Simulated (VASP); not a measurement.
# RbMnS3 (Pm-3m) in VASP: a series of runs, part 2 of 2

VASP 6.6.1. Earlier steps stand in the parts before.

## (3) Relaxation of cell and atoms, LDA

This run uses another cell than the first one, of 21.87 Å³/atom, 1.198 times its volume.

The input, INCAR:

```
  PREC = Accurate
  ENCUT = 600
  EDIFF = 1E-6
  ISMEAR = -1
  SIGMA = 0.02
  LREAL = False
  LASPH = True
  NELM = 80
  ALGO = Normal
  ISIF = 3
  LWAVE = False
  LCHARG = False
  GGA = CA
  IBRION = 2
  NSW = 100
  EDIFFG = -0.01
```

The input, KPOINTS:

```
regular mesh
0
Gamma
  4 4 4
```

The input, POSCAR:

```
RbMnS3
1.0
    4.7817000000      0.0000000000      0.0000000000
    0.0000000000      4.7817000000      0.0000000000
    0.0000000000      0.0000000000      4.7817000000
Rb Mn S
1 1 3
Direct
    0.0000000000      0.0000000000      0.0000000000
    0.5000000000      0.5000000000      0.5000000000
    0.5000000000      0.5000000000      0.0000000000
    0.5000000000      0.0000000000      0.5000000000
    0.0000000000      0.5000000000      0.5000000000
```

Potentials or basis: VASP PAW LDA potentials, release 64 (Rb_sv, Mn_pv, S).

The run is started by

```bash
> cat potpaw_LDA.64/Rb_sv/POTCAR potpaw_LDA.64/Mn_pv/POTCAR potpaw_LDA.64/S/POTCAR > POTCAR
> mpirun -np 1 vasp_std > vasp.out
```

OUTCAR:

```text
PREC = Accurate
   ENCUT = 600
   EDIFF = 1E-6
   ISMEAR = -1
   LREAL = False
   LASPH = True
   NELM = 80
   ISIF = 3
   GGA = CA
   IBRION = 2
   NSW = 100
   EDIFFG = -0.01

 ion  position               nearest neighbor table
   1  0.000  0.000  0.000-   3 3.38   4 3.38   5 3.38   4 3.38   5 3.38   3 3.38   5 3.38   5 3.38
                             3 3.38   4 3.38   4 3.38   3 3.38   2 4.14   2 4.14   2 4.14   2 4.14
   2  0.500  0.500  0.500-   3 2.39   4 2.39   5 2.39   3 2.39   4 2.39   5 2.39   1 4.14   1 4.14
                             1 4.14   1 4.14   1 4.14   1 4.14   1 4.14   1 4.14
   3  0.500  0.500  0.000-   2 2.39   2 2.39   1 3.38   1 3.38   1 3.38   1 3.38
   4  0.500  0.000  0.500-   2 2.39   2 2.39   1 3.38   1 3.38   1 3.38   1 3.38
   5  0.000  0.500  0.500-   2 2.39   2 2.39   1 3.38   1 3.38   1 3.38   1 3.38

  LATTYP: Found a simple cubic cell.
 ALAT       =     4.7817000000

  Lattice vectors:

 A1 = (   4.7817000000,   0.0000000000,   0.0000000000)
 A2 = (   0.0000000000,   4.7817000000,   0.0000000000)
 A3 = (   0.0000000000,   0.0000000000,   4.7817000000)

[... 173 lines left out ...]
 Fermi energy:         2.9174356320

 k-point     1 :       0.0000    0.0000    0.0000
  band No.  band energies     occupation
      1     -45.0363      2.00000
      2     -45.0363      2.00000
      3     -45.0363      2.00000
      4     -22.2454      2.00000
      5     -10.0709      2.00000
      6      -8.3609      2.00000
[... 336 lines left out ...]
--------------------------------------- Ionic step        3  -------------------------------------------

 number of electron      39.9999998 magnetization

 Free energy of the ion-electron system (eV)
  ---------------------------------------------------
  ext. energy  EPLUGINS =         0.00000000
  ---------------------------------------------------
  free energy    TOTEN  =       -26.83013232 eV

  energy without entropy =      -26.81853403  energy(sigma->0) =      -26.82433318

 E-fermi :   4.7269     XC(G=0): -10.7892

 val. band max:        4.7024853534   @ k =   0.5000   0.2500   0.2500
 cond. band min:       4.7707738252   @ k =   0.5000   0.2500   0.0000
 fundamental gap:      0.0682884717
 Fermi energy:         4.7269069027

 k-point     1 :       0.0000    0.0000    0.0000
  band No.  band energies     occupation
      1     -43.3374      2.00000
      2     -43.3374      2.00000
      3     -43.3374      2.00000
      4     -20.5348      2.00000
      5      -9.2742      2.00000
      6      -6.9968      2.00000
[... 291 lines left out ...]
  FREE ENERGIE OF THE ION-ELECTRON SYSTEM (eV)
  ---------------------------------------------------
  free  energy   TOTEN  =       -26.8301323183 eV

  energy  without entropy=      -26.8185340324  energy(sigma->0) =      -26.82433318

 reached required accuracy - stopping structural energy minimisation
```

OSZICAR:

```text
N       E                     dE             d eps       ncg     rms          rms(c)
DAV:   1     0.329181812654E+03    0.32918E+03   -0.21990E+04   512   0.177E+03
DAV:   2     0.392619310047E+01   -0.32526E+03   -0.32062E+03   536   0.379E+02
DAV:   3    -0.324936681586E+02   -0.36420E+02   -0.34379E+02   600   0.109E+02
[... 50 lines left out ...]
DAV:  10    -0.268302499948E+02   -0.30122E-04   -0.83433E-05   568   0.720E-02    0.127E-01
DAV:  11    -0.268301314721E+02    0.11852E-03   -0.53853E-04   592   0.150E-01    0.863E-03
DAV:  12    -0.268301345166E+02   -0.30445E-05   -0.18920E-05   472   0.306E-02    0.185E-02
DAV:  13    -0.268301323601E+02    0.21565E-05   -0.15240E-05   408   0.281E-02    0.338E-03
DAV:  14    -0.268301323183E+02    0.41781E-07   -0.13750E-06   240   0.925E-03
   3 F= -.26830132E+02 E0= -.26824333E+02  d E =-.689315E+00
```

CONTCAR:

```text
RbMnS3
   1.00000000000000
     4.5041051229322413   -0.0000000000000000   -0.0000000000000000
    -0.0000000000000000    4.5041051229322413    0.0000000000000000
    -0.0000000000000000   -0.0000000000000000    4.5041051229322413
  Rb              Mn              S
     1     1     3
Direct
     0.0000000000000000    0.0000000000000000    0.0000000000000000
     0.5000000000000000    0.5000000000000000    0.5000000000000000
     0.5000000000000000    0.5000000000000000    0.0000000000000000
     0.5000000000000000    0.0000000000000000    0.5000000000000000
     0.0000000000000000    0.5000000000000000    0.5000000000000000

  0.00000000E+00  0.00000000E+00  0.00000000E+00
  0.00000000E+00  0.00000000E+00  0.00000000E+00
  0.00000000E+00  0.00000000E+00  0.00000000E+00
  0.00000000E+00  0.00000000E+00  0.00000000E+00
  0.00000000E+00  0.00000000E+00  0.00000000E+00
```

Wall time 90 s (1 thread of Intel Xeon Platinum 8375C at 2.90GHz (Ice Lake), shared host); peak memory 0.23 GiB.

What came out:

| Property | Result |
| --- | --- |
| Free energy | -26.8301 eV |
| Relaxed volume | 18.27 Å³/atom |
| Relaxed cell | a = 4.504 Å, b = 4.504 Å, c = 4.504 Å, α = 90.00°, β = 90.00°, γ = 90.00° |
| Space group after relaxing (to 0.05 Å) | Pm-3m (No. 221) |
| Energy gained by relaxing | 137.9 meV/atom |
| Ionic steps | 3 |
| Pressure after relaxing | 0.0 GPa |
| Band gap on the k mesh | zero (band 20 reaches 5.36 eV, above the bottom of band 21 at 4.28 eV) |

Step by step:
```tsv
step	energy change (eV)	largest force (eV/Å)	pressure (GPa)	volume (Å³)
1	0.0000	0.0000	-10.38	109.33
2	-0.6606	0.0000	3.19	88.42
3	-0.6893	0.0000	0.01	91.37
```

Final structure:
```yaml
crystal:
  lattice:
    - [4.50411, 0.00000, 0.00000]
    - [0.00000, 4.50411, 0.00000]
    - [0.00000, 0.00000, 4.50411]
  atoms:
    - { symbol: Rb, position: [0.00000, 0.00000, 0.00000] }
    - { symbol: Mn, position: [0.50000, 0.50000, 0.50000] }
    - { symbol: S, position: [0.50000, 0.50000, 0.00000] }
    - { symbol: S, position: [0.50000, 0.00000, 0.50000] }
    - { symbol: S, position: [0.00000, 0.50000, 0.50000] }
```

Levels at points of the mesh, in eV from the Fermi level:
```tsv
k point	band 16	band 17	band 18	band 19	band 20	band 21	band 22	band 23	band 24
(0.00, 0.00, 0.00)	-1.57	-1.12	-1.12	-1.12	-0.45	-0.45	0.14	0.14	0.14
(0.50, 0.00, 0.00)	-2.43	-2.07	-1.53	-0.58	-0.58	-0.39	0.58	0.58	1.35
(0.50, 0.50, 0.00)	-3.29	-1.59	-1.59	0.15	0.28	0.39	0.39	0.53	4.38
(0.50, 0.50, 0.50)	-4.05	0.43	0.43	0.43	0.63	0.63	0.63	4.44	4.44
```

Caveat: the volume moved by over 15 % at a fixed basis, so the end points are rough; the run has no spin polarisation; semilocal functionals often make such compounds metallic where correlation or magnetic order opens a gap, which also shifts bond lengths.
